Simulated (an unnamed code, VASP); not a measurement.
**Ta2NF2 in two plane-wave programs**

Aim: how closely do two programs agree when they are given the same cell, functional and k mesh? The cell is taken from a series of runs on this material, whose earlier steps may have relaxed, scaled, displaced or heated it; both programs get it as it stands.

Main program and level: unnamed code; plane waves, with VASP 6.6.1 beside it; PBE.

## Step 1: The starting structure

The cell holds 5 atoms: 1 N, 2 Ta and 2 F. Its edges and angles: a = 3.303 Å, b = 3.303 Å, c = 33.200 Å, α = 90.0°, β = 90.0°, γ = 120.0°. Vacuum lies along c.

## Step 2: unnamed code: zone-centre phonons, PBE

The unnamed code runs on its default PAW (the set named soft_2) files.

Second derivatives magnify differences that forces hide, and they need a tight electronic threshold.

Contents of input.yaml:

```yaml
crystal:
  lattice:
    - [3.302644516, 0.0, 0.0]
    - [-1.651322258, 2.8601740505, 0.0]
    - [0.0, 0.0, 33.2]
  atoms:
    - { symbol: "N", position: [0.0, 0.0, 0.3012048193] }
    - { symbol: Ta, position: [0.3333333333, 0.6666666667, 0.3310637257] }
    - { symbol: Ta, position: [0.6666666667, 0.3333333333, 0.2713459129] }
    - { symbol: F, position: [0.6666666667, 0.3333333333, 0.3712001814] }
    - { symbol: F, position: [0.3333333333, 0.6666666667, 0.2312094572] }
  periodic: [true, true, false]
kpoints:
  mp_grid: { grid: [12, 12, 1] }
hamiltonian:
  xc: pbe
scf:
  occupations: { method: methfessel_paxton, width: 0.15 }
output:
  eigenvalues: true
phonons:
  method: dfpt
```

Started as:

```
> dft run input.yaml --threads 8 --pin off --max-ram 14336MiB --backend cpu --events-out ev --progress --plain --runs-dir out
```

Numbers of over 12 decimals in the logs are rounded to 6 here.

What it wrote:

```text
Warning: crystal.symmetry: narrowed to the stabiliser of the run's FFT grids — unitary ops 12 → 6. A phonons.method: dfpt run fills in the rows of the dynamical matrix that it does not solve by its symmetry operations, which is exact only for operations that map its FFT grids onto themselves: filled in by any other, the frequencies could depend on the order in which like atoms are typed, or, by more than the grids' own error, on where the crystal sits among the grids' points. Excluded: 6 operations. The run can therefore solve more perturbations, solve them on more k-points, or both, and cost more. [rest of the remark cut]
Engine: dft, aarch64-unknown-linux-gnu
Pseudopotentials: kind: paw
Pseudopotential: N, paw, valence charge 5, recommended cutoff 420 eV (normal), N.paw
Pseudopotential: Ta, paw, valence charge 13, recommended cutoff 420 eV (normal), Ta.paw
Pseudopotential: F, paw, valence charge 7, recommended cutoff 420 eV (normal), F.paw
Functional definition: PBE
  parameter kappa = 0.804
  parameter beta = 0.066725
  exchange = pbe_x(kappa = kappa, mu = beta*pi^2/3)
  correlation = pbe_c(beta = beta)
Crystal: 5 atoms, lattice volume = 313.612 Å³
Basis set: ecut = 420 eV, 6243 PW (Γ), exchange–correlation on 48×48×450 points (8 copies of the dense FFT grid, shifted against one another)
Bands: 28, of which v1, the nominal top of the filled ones, is band 23 counted from 1 (22 counted from 0)
Symmetry: 12 space group operations
k-points: 43 of 144 (irreducible under 2 space group operations, time reversal used)
Non-local potential: N, projectors of the file, l = 0: 2, l = 1: 2, l = 2: 1
Non-local potential: Ta, projectors of the file, l = 0: 3, l = 1: 2, l = 2: 2, l = 3: 1
Non-local potential: F, projectors of the file, l = 0: 2, l = 1: 2, l = 2: 1
PAW form: soft (Blöchl's): semilocal exchange-correlation on the pseudo side does not see the compensation charge
PAW one-centre angular grid: N, 110 points (default); XC on 64 Gauss nodes
PAW one-centre angular grid: Ta, 590 points (default); XC on 64 Gauss nodes
PAW one-centre angular grid: F, 110 points (default); XC on 64 Gauss nodes
Initial density: superposition of atomic densities (neutral atoms: chi_scale 0, normalization atom), corrected by the library's trained network
Initial wavefunctions: pseudopotential atomic-orbital guess
Functional: x = pbe(κ = 0.804, μ = 0.219515), c = pbe(β = 0.066725)
SCF iter   1: F=—  HF=-21867.251258 eV  |F-HF|=—  |Δ(HF+E_count)|=         —  Δρ=4.42e-3  dr2=6.05e-2  ethr=1.77e-3  ⟨swp⟩=11.5  Hψ=8612  notcnv=0
preconditioner: auto → LDOS  [insulator: Δε(μ)=0.153 eV  Ē_g=9.116 eV  σ=0.150 eV  W_gap=0.68  n_scr=20 (ndim 8)  ℏωp=10.5 eV  f_vac=0.784  D(μ)=1.68/eV (n_scr^D=10)  ε∞_Penn≈2.3  β→1.0]
SCF iter   2: F=—  HF=-21867.245326 eV  |F-HF|=—  |Δ(HF+E_count)|=   5.93e-3  S|Δr|=    0.00e0  Δρ=1.83e-3  dr2=8.71e-3  ethr=1.34e-4  ⟨swp⟩=3.6  Hψ=3298  notcnv=0  defer=26
SCF iter   3: F=—  HF=-21867.243616 eV  |F-HF|=—  |Δ(HF+E_count)|=   1.71e-3  S|Δr|=    0.00e0  Δρ=7.45e-4  dr2=1.43e-3  ethr=1.94e-5  ⟨swp⟩=3.8  Hψ=3109  notcnv=0  defer=26
SCF iter   4: F=—  HF=-21867.243283 eV  |F-HF|=—  |Δ(HF+E_count)|=   3.34e-4  S|Δr|=    0.00e0  Δρ=1.26e-4  dr2=4.63e-5  ethr=3.17e-6  ⟨swp⟩=3.1  Hψ=2435  notcnv=0  defer=26
SCF iter   5: F=—  HF=-21867.243304 eV  |F-HF|=—  |Δ(HF+E_count)|=   2.19e-5  S|Δr|=    0.00e0  Δρ=4.07e-5  dr2=3.82e-6  ethr=1.03e-7  ⟨swp⟩=3.8  Hψ=2903  notcnv=0  defer=26
SCF iter   6: F=—  HF=-21867.243128 eV  |F-HF|=—  |Δ(HF+E_count)|=   1.77e-4  S|Δr|=    0.00e0  Δρ=8.70e-6  dr2=1.97e-7  ethr=8.48e-9  ⟨swp⟩=3.2  Hψ=2654  notcnv=0  defer=18
SCF iter   7: F=—  HF=-21867.243128 eV  |F-HF|=—  |Δ(HF+E_count)|=   6.69e-7  S|Δr|=    0.00e0  Δρ=1.62e-6  dr2=4.71e-9  ethr=4.37e-10  ⟨swp⟩=3.9  Hψ=2816  notcnv=0  defer=18
SCF iter   8: F=—  HF=-21867.243129 eV  |F-HF|=—  |Δ(HF+E_count)|=   4.63e-8  S|Δr|=    0.00e0  Δρ=3.18e-7  dr2=1.42e-10  ethr=1.05e-11  ⟨swp⟩=3.6  Hψ=2815  notcnv=0  defer=18
SCF iter   9: F=—  HF=-21867.243129 eV  |F-HF|=—  |Δ(HF+E_count)|=   5.60e-9  S|Δr|=    0.00e0  Δρ=7.04e-8  dr2=1.02e-11  ethr=1.00e-12  ⟨swp⟩=22.3  Hψ=11805  notcnv=0
SCF iter  10: F=-21867.243129 eV  HF=-21867.243129 eV  |F-HF|=1.60e-10  |Δ(HF+E_count)|=  4.73e-11  S|Δr|=    0.00e0  Δρ=1.40e-8  dr2=4.86e-13  ethr=1.00e-12  ⟨swp⟩=9.4  Hψ=7638  notcnv=0
SCF 1 converged in 10 iterations: F = -21867.243129 eV  dr2 = 4.86e-13
  greatest PAW one-centre occupation: 0.999 electrons in one spin orbital (limit 2), on the Ta atom at site 2 (counted from 0), in its partial waves of l = 0
DFPT response loops at Γ: preconditioner auto → none (partly filled bands, converged f_vac=0.785); β = 0.50; Broyden in place of MSR1
SCF converged after 10 iterations
Stability not checked: this state was not tested for a lower state beside it, because cold or Methfessel-Paxton smearing, or corrected tetrahedra, fill the levels in a way that the test cannot read (fill_not_monotonic; see scf.lower_state_search)
Free energy (F): -21867.243129 eV
Harris-Foulkes:  -21867.243129 eV  (|F-HF|=1.60e-10)
Internal energy: -21867.244980 eV  (E = F + TS)
E sigma→0 (E₀):  -21867.243592 eV
Entropy (-TS):   0.001852 eV (0.370 meV/atom)
Fermi energy:    -3.644236 eV
--- Per-component energies (eV) ---
  E_band       = -1159.140272
  E_kinetic    = 1281.769754
  E_local      = -128525.088286  (includes V_loc(G=0)·N_el)
  E_nonlocal   = 222.715473
  E_hartree    = 63464.756657
  E_xc         = -657.317925
  E_vxc        = -690.043774  (∫ρ·V_xc dr)
  E_paw        = -17322.198514  (= ΣΔE_a)
  E_vpaw       = -378.011224  (= ΣTr[D̂ρ^β])
  E_aug_tail   = 0.004594  (compensation charges beyond the density's cutoff)
  E_ewald      = 59668.113267
  E_smearing   = 0.001852  (= −TS)
  E_closure    = -0.000000  (closes the sum)
  Σ components = -21867.243129   (vs F -21867.243129, Δ=0.00e0)
--- Band table (eV; the first three rows and the last of 43) ---
  k-point 0: bands = [... 19 lower, -9.9908, -6.0481, -6.0481, -4.3233, -3.7453, -2.4446, -1.9990, -1.9990, ... 1 higher]
  k-point 1: bands = [... 19 lower, -9.9624, -6.2098, -5.9122, -4.1401, -3.4234, -2.6569, -2.4450, -2.0153, ... 1 higher]
  k-point 2: bands = [... 19 lower, -9.9438, -6.5332, -5.5308, -3.9745, -2.9553, -2.7573, -2.4908, -1.9766, ... 1 higher]
  k-point 42: bands = [... 19 lower, -10.0713, -6.1838, -5.5922, -3.5299, -1.8891, -1.8647, -1.3506, -0.9984, ... 1 higher]
--- Phonons (Γ-DFPT): 10 representative perturbations + reference, on 43 of 144 k-points (Σ response iterations 55) ---
  ASR residual: 2.481e-5 → 0.000e0 eV/Å²; symmetrization residual: 7.979e-6 eV/Å²
  The last average, over the group as it would stand without the narrowing to the FFT grids, took up to 3.983e-6 eV/Å² of the zone centre's force constants
  ASR residual per site (eV/Å²): 4.53e-6 5.53e-6 1.44e-5 2.48e-5 2.28e-5
  Γ frequencies (cm⁻¹): 0.00 0.00 0.00 107.82 107.82 179.16 179.16 193.19 193.19 229.62 343.35 360.80 425.74 608.66 608.66
  non-analytic LO–TO correction: not included (Born effective charges unavailable; polar crystals: no LO–TO splitting at Γ)
```

The job ended after 76 s (8 threads of Arm Neoverse V2, shared host; peak memory 1.7 GiB).

In the SCF lines HF is the Harris–Foulkes energy and dr2 the Hartree energy of the density residual, in eV; the loop may stop once dr2 is under the threshold and the program's other checks hold. Hψ counts applications of the Hamiltonian.

## Step 3: VASP: zone-centre phonons, PBE

The same cell, functional, mesh and smearing now go to VASP, with its own data sets.

Lines of VASP's logs that name or quote its potential files are left out.

Contents of INCAR:

```
SYSTEM = Ta2NF2
PREC = Accurate
ENCUT = 600
EDIFF = 1E-08
NELM = 120
ISMEAR = 1
SIGMA = 0.15
LREAL = .FALSE.
ALGO = Normal
GGA = PE
NBANDS = 26
LASPH = .TRUE.
LORBIT = 11
LWAVE = .FALSE.
LCHARG = .FALSE.
ISIF = 2
IBRION = 8
GGA_COMPAT = .FALSE.
NELMDL = -8
KPAR = 2
```

Contents of POSCAR:

```
Ta2NF2
1.0
    3.3026445160      0.0000000000      0.0000000000
   -1.6513222580      2.8601740505      0.0000000000
    0.0000000000      0.0000000000     33.2000000000
N Ta F
1 2 2
Direct
    0.0000000000      0.0000000000      0.3012048193
    0.3333333333      0.6666666667      0.3310637257
    0.6666666667      0.3333333333      0.2713459129
    0.6666666667      0.3333333333      0.3712001814
    0.3333333333      0.6666666667      0.2312094572
```

Contents of KPOINTS:

```
Automatic mesh
0
Gamma
12 12 1
0 0 0
```

PAW data sets: N, Ta_pv and F (PBE family, release 64).

Started as:

```
> mpirun -np 2 vasp_std
```

What it wrote:

```text
[banner, memory and clock lines left out]
running    2 mpi-ranks, on    1 nodes
 distrk:  each k-point on    1 cores,    2 groups
 distr:  one band on    1 cores,    1 groups

 POSCAR found type information on POSCAR N TaF
 POSCAR found :  3 types and       5 ions
 LDA part: xc-table for (Slater+PW92), standard interpolation
 POSCAR, INCAR and KPOINTS ok, starting setup
 FFT: planning ... GRIDC
 FFT: planning ... GRID_SOFT
 FFT: planning ... GRID
 WAVECAR not read
 entering main loop
       N       E                     dE             d eps       ncg     rms          rms(c)
DAV:   1     0.410460377518E+03    0.41046E+03   -0.21046E+04  1164   0.137E+03
DAV:   2    -0.270140220171E+00   -0.41073E+03   -0.40453E+03  1360   0.327E+02
DAV:   3    -0.474085110962E+02   -0.47138E+02   -0.46689E+02  1190   0.113E+02
DAV:   4    -0.486097708936E+02   -0.12013E+01   -0.11876E+01  1326   0.187E+01
DAV:   5    -0.486348209560E+02   -0.25050E-01   -0.24876E-01  1288   0.245E+00
DAV:   6    -0.486355329548E+02   -0.71200E-03   -0.71114E-03  1328   0.417E-01
DAV:   7    -0.486355589256E+02   -0.25971E-04   -0.25960E-04  1296   0.750E-02
DAV:   8    -0.486355600789E+02   -0.11533E-05   -0.11529E-05  1328   0.161E-02    0.295E+01
DAV:   9    -0.434234254008E+02    0.52121E+01   -0.31461E+01  1302   0.341E+01    0.129E+01
DAV:  10    -0.432271145930E+02    0.19631E+00   -0.18132E+00  1166   0.892E+00    0.611E+00
DAV:  11    -0.431963161947E+02    0.30798E-01   -0.19613E-01  1224   0.291E+00    0.666E-01
DAV:  12    -0.431879623342E+02    0.83539E-02   -0.44324E-02  1358   0.122E+00    0.287E-01
DAV:  13    -0.431869807193E+02    0.98161E-03   -0.50923E-03  1214   0.503E-01    0.132E-01
DAV:  14    -0.431865373721E+02    0.44335E-03   -0.11470E-03  1296   0.207E-01    0.576E-02
[...]
DAV:  23    -0.431871232300E+02   -0.10900E-04   -0.51413E-07   958   0.184E-03    0.343E-04
DAV:  24    -0.431871256564E+02   -0.24264E-05   -0.10417E-07  1046   0.129E-03    0.202E-04
DAV:  25    -0.431871265914E+02   -0.93499E-06   -0.29720E-08   904   0.427E-04    0.106E-04
DAV:  26    -0.431871269960E+02   -0.40462E-06   -0.10763E-08   842   0.291E-04    0.441E-05
DAV:  27    -0.431871271489E+02   -0.15287E-06   -0.44977E-09   814   0.160E-04    0.266E-05
DAV:  28    -0.431871271708E+02   -0.21957E-07    0.30260E-11   744   0.625E-05    0.156E-05
DAV:  29    -0.431871271910E+02   -0.20158E-07   -0.14161E-11   676   0.684E-05    0.849E-06
DAV:  30    -0.431871271941E+02   -0.31232E-08    0.33549E-10   658   0.257E-05
   1 F= -.43187127E+02 E0= -.43187715E+02  d E =0.176449E-02
 Linear response reoptimize wavefunctions to high precision
DAV:   1    -0.431871271956E+02   -0.14788E-08    0.37978E-10   640   0.155E-05
DAV:   2    -0.431871271956E+02    0.47294E-10    0.39579E-10   554   0.565E-06
 Linear response DOF=           6
 Linear response progress:
  Degree of freedom:   1/  6
       N       E                     dE             d eps       ncg     rms          rms(c)
RMM:   1    -0.235909015339E+00   -0.23591E+00    0.18245E-01  4932   0.239E+00
RMM:   2    -0.231560880097E+00    0.43481E-02   -0.21266E-02  3814   0.518E-01    0.278E-01
RMM:   3    -0.232711479773E+00   -0.11506E-02   -0.34217E-03  3899   0.202E-01    0.152E-01
RMM:   4    -0.234204017123E+00   -0.14925E-02   -0.82719E-04  3778   0.126E-01    0.288E-02
RMM:   5    -0.234252941775E+00   -0.48925E-04   -0.10767E-04  4144   0.381E-02    0.990E-03
RMM:   6    -0.234204780547E+00    0.48161E-04   -0.12298E-05  4202   0.124E-02    0.602E-03
RMM:   7    -0.234195683461E+00    0.90971E-05   -0.25971E-06  4208   0.390E-03    0.382E-03
RMM:   8    -0.234199784215E+00   -0.41008E-05   -0.14547E-06  4124   0.217E-03    0.353E-04
RMM:   9    -0.234198500308E+00    0.12839E-05   -0.42619E-08  4259   0.673E-04    0.232E-04
RMM:  10    -0.234200266280E+00   -0.17660E-05   -0.92849E-08  4349   0.360E-04    0.525E-05
RMM:  11    -0.234199740956E+00    0.52532E-06    0.10967E-07  4121   0.192E-04    0.152E-05
RMM:  12    -0.234199786473E+00   -0.45517E-07    0.13145E-08  4341   0.141E-04    0.943E-06
RMM:  13    -0.234199824706E+00   -0.38234E-07    0.97201E-08  4446   0.125E-04    0.222E-06
[...]
RMM:   3    -0.167269394041E+00   -0.11765E-03   -0.94561E-03  6797   0.351E-01    0.108E-01
RMM:   4    -0.167255077380E+00    0.14317E-04   -0.96368E-04  7711   0.129E-01    0.314E-02
RMM:   5    -0.167272514272E+00   -0.17437E-04   -0.74438E-05  7883   0.355E-02    0.951E-03
RMM:   6    -0.167269979867E+00    0.25344E-05   -0.37247E-05  7825   0.142E-02    0.832E-03
RMM:   7    -0.167267106216E+00    0.28737E-05   -0.21050E-05  7653   0.861E-03    0.240E-03
RMM:   8    -0.167266235429E+00    0.87079E-06   -0.16094E-05  7920   0.387E-03    0.859E-04
RMM:   9    -0.167268480062E+00   -0.22446E-05   -0.66385E-06  7662   0.180E-03    0.217E-04
RMM:  10    -0.167269492346E+00   -0.10123E-05   -0.54638E-06  8354   0.941E-04    0.108E-04
RMM:  11    -0.167270245658E+00   -0.75331E-06   -0.28440E-06  8039   0.602E-04    0.429E-05
RMM:  12    -0.167270579729E+00   -0.33407E-06   -0.20830E-06  8230   0.444E-04    0.287E-05
RMM:  13    -0.167270748211E+00   -0.16848E-06   -0.13448E-06  8169   0.357E-04    0.188E-05
RMM:  14    -0.167270926776E+00   -0.17856E-06   -0.10066E-06  7662   0.322E-04    0.986E-06
[...]
RMM:  21    -0.167271049180E+00   -0.11532E-08   -0.22077E-07  6753   0.219E-04    0.198E-05
RMM:  22    -0.167271065451E+00   -0.16271E-07   -0.18474E-07  7689   0.217E-04    0.192E-05
 first order change of Fermi-energy   0.23244E-03
 force on displaced ion       2 direction 1 : -12.197  -0.003  -0.000
 Linear response progress:
  Degree of freedom:   4/  6
       N       E                     dE             d eps       ncg     rms          rms(c)
RMM:   1    -0.205966486130E+00   -0.20597E+00    0.13691E+01  1053   0.215E+01
RMM:   2    -0.242928633834E+00   -0.36962E-01   -0.50244E-02  1566   0.140E+00    0.335E-01
RMM:   3    -0.242207374674E+00    0.72126E-03   -0.10152E-02  1740   0.394E-01    0.210E-01
RMM:   4    -0.241938910645E+00    0.26846E-03   -0.19081E-03  1812   0.215E-01    0.880E-02
RMM:   5    -0.242042184808E+00   -0.10327E-03   -0.90511E-04  1810   0.114E-01    0.791E-02
RMM:   6    -0.241835676899E+00    0.20651E-03   -0.12243E-04  1783   0.671E-02    0.177E-02
RMM:   7    -0.241876187495E+00   -0.40511E-04   -0.50800E-05  1925   0.281E-02    0.838E-03
RMM:   8    -0.241875318991E+00    0.86850E-06   -0.10969E-05  1747   0.135E-02    0.342E-03
RMM:   9    -0.241868998393E+00    0.63206E-05   -0.11744E-05  1881   0.458E-03    0.161E-03
RMM:  10    -0.241851860926E+00    0.17137E-04   -0.91881E-06  1767   0.430E-03    0.106E-03
RMM:  11    -0.241841473107E+00    0.10388E-04   -0.15957E-06  1757   0.258E-03    0.560E-04
RMM:  12    -0.241821560742E+00    0.19912E-04   -0.11959E-05  1783   0.320E-03    0.318E-04
RMM:  13    -0.241814101479E+00    0.74593E-05    0.17574E-06  1829   0.128E-03    0.183E-04
RMM:  14    -0.241810792557E+00    0.33089E-05    0.35195E-06  1902   0.732E-04    0.134E-04
[...]
RMM:  30    -0.241807811730E+00    0.35070E-09    0.15164E-06  1480   0.243E-04    0.301E-07
RMM:  31    -0.241807814304E+00   -0.25738E-08    0.14498E-06  1448   0.243E-04    0.390E-07
RMM:  32    -0.241807812866E+00    0.14376E-08    0.14941E-06  1344   0.243E-04    0.293E-07
RMM:  33    -0.241807816235E+00   -0.33691E-08    0.14072E-06  1328   0.243E-04    0.384E-07
RMM:  34    -0.241807811252E+00    0.49835E-08    0.15160E-06  1334   0.243E-04    0.306E-07
RMM:  35    -0.241807815596E+00   -0.43438E-08    0.14271E-06  1318   0.243E-04    0.359E-07
RMM:  36    -0.241807811647E+00    0.39483E-08    0.15037E-06  1315   0.243E-04    0.311E-07
RMM:  37    -0.241807815849E+00   -0.42012E-08    0.14242E-06  1336   0.243E-04    0.313E-07
 first order change of Fermi-energy   0.55199E+01
 force on displaced ion       2 direction 3 :  -0.000  -0.000 -27.911
 Linear response progress:
  Degree of freedom:   5/  6
       N       E                     dE             d eps       ncg     rms          rms(c)
RMM:   1    -0.529614436638E+00   -0.52961E+00    0.69803E-01  7310   0.385E+00
RMM:   2    -0.525419111550E+00    0.41953E-02   -0.12244E-02  6300   0.670E-01    0.115E-01
RMM:   3    -0.526649501550E+00   -0.12304E-02   -0.17990E-03  6667   0.182E-01    0.664E-02
RMM:   4    -0.528036809805E+00   -0.13873E-02   -0.31926E-04  6656   0.900E-02    0.148E-02
RMM:   5    -0.528211797683E+00   -0.17499E-03   -0.51741E-05  7609   0.267E-02    0.538E-03
RMM:   6    -0.528177497149E+00    0.34301E-04   -0.51928E-06  7294   0.850E-03    0.231E-03
RMM:   7    -0.528171447938E+00    0.60492E-05   -0.11416E-06  7570   0.350E-03    0.229E-03
RMM:   8    -0.528167035407E+00    0.44125E-05   -0.10896E-07  7005   0.116E-03    0.131E-03
RMM:   9    -0.528173494923E+00   -0.64595E-05    0.23310E-08  6539   0.123E-03    0.336E-04
RMM:  10    -0.528171285168E+00    0.22098E-05   -0.18552E-07  6856   0.438E-04    0.627E-05
RMM:  11    -0.528171437792E+00   -0.15262E-06   -0.71147E-08  7298   0.236E-04    0.259E-05
RMM:  12    -0.528171667614E+00   -0.22982E-06   -0.37733E-08  7403   0.172E-04    0.741E-06
RMM:  13    -0.528171688078E+00   -0.20464E-07   -0.41959E-08  7694   0.146E-04    0.360E-06
RMM:  14    -0.528171679546E+00    0.85324E-08   -0.44630E-08  7746   0.137E-04    0.115E-06
 first order change of Fermi-energy   0.17610E-04
 force on displaced ion       4 direction 1 :  -2.246  -0.000   0.001
 Linear response progress:
  Degree of freedom:   6/  6
       N       E                     dE             d eps       ncg     rms          rms(c)
RMM:   1    -0.574959196118E+00   -0.57496E+00    0.67039E-01  1858   0.386E+00
RMM:   2    -0.567041503567E+00    0.79177E-02   -0.15771E-02  1579   0.778E-01    0.167E-01
RMM:   3    -0.567874010586E+00   -0.83251E-03   -0.22651E-03  1713   0.203E-01    0.102E-01
RMM:   4    -0.568715776455E+00   -0.84177E-03   -0.15499E-03  1800   0.156E-01    0.127E-01
RMM:   5    -0.568753830562E+00   -0.38054E-04   -0.53168E-04  1706   0.880E-02    0.228E-02
RMM:   6    -0.568790792814E+00   -0.36962E-04   -0.80828E-05  1859   0.336E-02    0.101E-02
RMM:   7    -0.568620778477E+00    0.17001E-03   -0.48871E-06  1687   0.143E-02    0.326E-03
RMM:   8    -0.568575184669E+00    0.45594E-04    0.29772E-06  1935   0.600E-03    0.175E-03
RMM:   9    -0.568536258205E+00    0.38926E-04    0.23023E-08  1682   0.363E-03    0.889E-04
RMM:  10    -0.568515030815E+00    0.21227E-04   -0.53476E-07  1757   0.284E-03    0.560E-04
RMM:  11    -0.568494960876E+00    0.20070E-04   -0.70667E-07  1741   0.228E-03    0.293E-04
RMM:  12    -0.568488820136E+00    0.61407E-05    0.89709E-07  1841   0.104E-03    0.190E-04
RMM:  13    -0.568483852917E+00    0.49672E-05    0.12072E-06  1763   0.844E-04    0.104E-04
RMM:  14    -0.568482459363E+00    0.13936E-05    0.16730E-06  1746   0.458E-04    0.691E-05
[...]
RMM:  19    -0.568480695917E+00    0.54779E-07    0.16572E-06  1901   0.163E-04    0.380E-06
RMM:  20    -0.568480668478E+00    0.27438E-07    0.16657E-06  1896   0.132E-04    0.155E-06
RMM:  21    -0.568480657702E+00    0.10776E-07    0.17085E-06  1791   0.127E-04    0.971E-07
RMM:  22    -0.568480643638E+00    0.14065E-07    0.17377E-06  1739   0.118E-04    0.615E-07
RMM:  23    -0.568480639410E+00    0.42280E-08    0.16806E-06  1750   0.112E-04    0.427E-07
RMM:  24    -0.568480638925E+00    0.48467E-09    0.16177E-06  1691   0.108E-04    0.186E-07
RMM:  25    -0.568480638995E+00   -0.70003E-10    0.16658E-06  1691   0.108E-04    0.115E-07
RMM:  26    -0.568480637433E+00    0.15616E-08    0.16316E-06  1482   0.107E-04    0.865E-08
 first order change of Fermi-energy  -0.27443E+01
 force on displaced ion       4 direction 3 :  -0.000  -0.000  -8.345
 Linear response finished
```

[end of part 1 of 2]

[Lines on the potential files, build, host, timing and source positions are cut from VASP's logs without a mark.]

[Logs are printed without paths, hosts, clocks, repeated set-up lines and the standing remarks that a program may print on its own settings, such as how far it seeks lower states.]

[Hosts, paths, dates, database ids (printed as entryN), source tags and the programs' standing remarks are cut or masked in the printed files.]

[VASP runs that did not converge can be left out without a line of their own.]
